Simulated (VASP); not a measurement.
Data:

```xyz
2
Lattice="0.0000 3.3595 3.3595 3.3595 0.0000 3.3595 3.3595 3.3595 0.0000" Properties=species:S:1:pos:R:3 pbc="T T T"
Sn     0.0000     0.0000     0.0000
Sn     1.6798     1.6798     1.6798
```

All values below come from optB86b-vdW, VASP's PBE PAW potentials (set 64) (plane waves; VASP). Run with 520 eV cut-off, 10×10×10 Γ-centred mesh, first-order Methfessel-Paxton smearing of 0.10 eV, potentials Sn_d.

Task: Give the stress tensor in GPa (positive for a compressed cell).

Result: 
```
-1.96   0.00   0.00
 0.00  -1.96   0.00
 0.00   0.00  -1.96
```
The pressure is its mean diagonal, -1.96 GPa.

The compound is Sn in the diamond structure, grey tin, stable below 13 °C. This cell is one point of a volume scan, at 1.06 of the reference volume.
